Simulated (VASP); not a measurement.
Given:

```xyz
4
Lattice="4.7908 0.0000 0.0000 0.0000 4.7908 0.0000 0.0000 0.0000 4.7908" Properties=species:S:1:pos:R:3 pbc="T T T"
Ho     0.0000     0.0000     0.0000
Pb     0.0000     2.3954     2.3954
Pb     2.3954     0.0000     2.3954
Pb     2.3954     2.3954     0.0000
```

Level of theory: PBEsol GGA, VASP's PBE PAW potentials (set 64) (plane waves; VASP). Settings: 480 eV cut-off, 6×6×6 Γ-centred mesh, first-order Methfessel-Paxton smearing of 0.10 eV, potentials Ho_3 Pb_d.

The 4f electrons are frozen in the core of the lanthanide potential, so the 4f levels and their magnetism are missing. Unless said otherwise, spin-orbit coupling is left out, though it shifts the bands of the heavy elements here.

Each row applies one change to this cell, which was relaxed at other settings and keeps the small stress of the first row; at a fixed cut-off the stress holds a Pulay part, so it need not integrate to ΔE exactly. Stress is in GPa, positive when the cell is compressed.

```json
[
 {"change": "none", "ΔE (meV/atom)": "0.0", "σxx": "-0.04", "σyy": "-0.04", "σzz": "-0.04", "largest shear component, with its sign (GPa)": "0.00", "largest force (eV/Å)": "0.000"},
 {"change": "uniaxial strain of +3.0 % along x", "ΔE (meV/atom)": "___", "σxx": "___", "σyy": "___", "σzz": "___", "largest shear component, with its sign (GPa)": "___", "largest force (eV/Å)": "___"},
 {"change": "atom 1 (Ho) moved by -0.050 Å along y", "ΔE (meV/atom)": "1.2", "σxx": "-0.02", "σyy": "-0.02", "σzz": "-0.02", "largest shear component, with its sign (GPa)": "0.00", "largest force (eV/Å)": "0.194"},
 {"change": "atom 1 (Ho) moved by -0.100 Å along x", "ΔE (meV/atom)": "4.9", "σxx": "0.03", "σyy": "0.06", "σzz": "0.06", "largest shear component, with its sign (GPa)": "0.00", "largest force (eV/Å)": "0.387"},
 {"change": "isotropic strain of -3.0 %", "ΔE (meV/atom)": "___", "σxx": "___", "σyy": "___", "σzz": "___", "largest shear component, with its sign (GPa)": "___", "largest force (eV/Å)": "___"},
 {"change": "uniaxial strain of -0.5 % along y", "ΔE (meV/atom)": "0.2", "σxx": "0.21", "σyy": "0.35", "σzz": "0.21", "largest shear component, with its sign (GPa)": "0.00", "largest force (eV/Å)": "0.000"},
 {"change": "atom 1 (Ho) moved by 0.050 Å along y", "ΔE (meV/atom)": "1.2", "σxx": "-0.02", "σyy": "-0.02", "σzz": "-0.02", "largest shear component, with its sign (GPa)": "0.00", "largest force (eV/Å)": "0.194"},
 {"change": "biaxial strain of -1.5 % in the xz plane", "ΔE (meV/atom)": "5.0", "σxx": "1.93", "σyy": "1.72", "σzz": "1.93", "largest shear component, with its sign (GPa)": "0.00", "largest force (eV/Å)": "0.000"}
]
```

Q: What belongs in the gaps?

A: 
- uniaxial strain of +3.0 % along x, ΔE (meV/atom): 4.6
- uniaxial strain of +3.0 % along x, σxx: -1.70
- uniaxial strain of +3.0 % along x, σyy: -1.59
- uniaxial strain of +3.0 % along x, σzz: -1.59
- uniaxial strain of +3.0 % along x, largest shear component, with its sign (GPa): 0.00
- uniaxial strain of +3.0 % along x, largest force (eV/Å): 0.000
- isotropic strain of -3.0 %, ΔE (meV/atom): 45.9
- isotropic strain of -3.0 %, σxx: 6.57
- isotropic strain of -3.0 %, σyy: 6.57
- isotropic strain of -3.0 %, σzz: 6.57
- isotropic strain of -3.0 %, largest shear component, with its sign (GPa): 0.00
- isotropic strain of -3.0 %, largest force (eV/Å): 0.000

Failed runs are left out, and for metals the shear rows, which the mesh's noise covers. The same noise can be as large as the small differences between σxx, σyy and σzz under uniaxial and biaxial strain, so these give no reliable C11 − C12.

The structure comes from a computed database's HoPb3 entry (Pm-3m); how it stands against other phases isn't given here. The electron count is odd and the run is not spin-polarised, which forces a metal.
